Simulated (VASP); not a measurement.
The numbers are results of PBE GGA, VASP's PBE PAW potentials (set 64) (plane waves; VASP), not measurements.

VASP ran on this input.

INCAR:
```
# general
SYSTEM  = Ni3Si
PREC    = Accurate
ENCUT   = 300   # plane-wave cut-off (eV)
LREAL   = F   # projection in real space or not
LASPH   = T   # aspherical one-centre terms

# electronic loop
EDIFF   = 1E-6   # SCF stop (eV)
NELM    = 100
ALGO    = Normal   # blocked Davidson
LMAXMIX = 4

# smearing
ISMEAR  = -1
SIGMA   = 0.05   # width (eV)

# functional
GGA     = PE   # PBE

# ions
ISIF    = 2

# output
LWAVE   = F
LCHARG  = F
```

POSCAR:
```
Ni3Si
1
    3.5180730000     0.0000000000     0.0000000000
    0.0000000000     3.5180730000     0.0000000000
    0.0000000000     0.0000000000     3.5180730000
Si Ni
1 3
Direct
 -0.0062890000   0.0050700000   0.0192880000
 -0.0042950000   0.4962440000   0.4966570000
  0.5005810000   0.0191170000   0.4891970000
  0.5100030000   0.4795690000  -0.0051420000
```

File KPOINTS:
```
Automatic mesh
0
Gamma
9 9 9
0 0 0
```

POTCAR, in this order: Si Ni (PBE.64 set). Program: vasp_std.

**Question.** Estimate the energy per atom (σ→0), largest force, band gap (on the k-mesh).

**Answer.** 
The energy per atom (σ→0) is -5.893 eV/atom and the band gap (on the k-mesh) is none (metal, semimetal or under 0.01 eV). The largest force comes out as 1.423 eV/Å.

OSZICAR:
```
...
DAV:  10    -0.235818593606E+02    0.14873E-01   -0.47435E-02 20942   0.538E+00    0.536E-01
DAV:  11    -0.235815770390E+02    0.28232E-03   -0.70631E-03 21513   0.224E+00    0.470E-01
DAV:  12    -0.235797849107E+02    0.17921E-02   -0.24034E-03 23210   0.129E+00    0.106E-01
DAV:  13    -0.235797945731E+02   -0.96624E-05   -0.41328E-04 22505   0.344E-01    0.350E-02
DAV:  14    -0.235797831869E+02    0.11386E-04   -0.47999E-05 17805   0.109E-01    0.138E-02
DAV:  15    -0.235797812903E+02    0.18966E-05   -0.69112E-06 17803   0.493E-02    0.552E-03
DAV:  16    -0.235797808143E+02    0.47601E-06   -0.12178E-06  8890   0.220E-02
   1 F= -.23579781E+02 E0= -.23571377E+02  d E =-.168069E-01
```

The structure is a typed Ni3Si crystal. The cell was not relaxed at this level, atoms are displaced from their ideal sites. The run is not spin-polarised, so no magnetic state was tried.
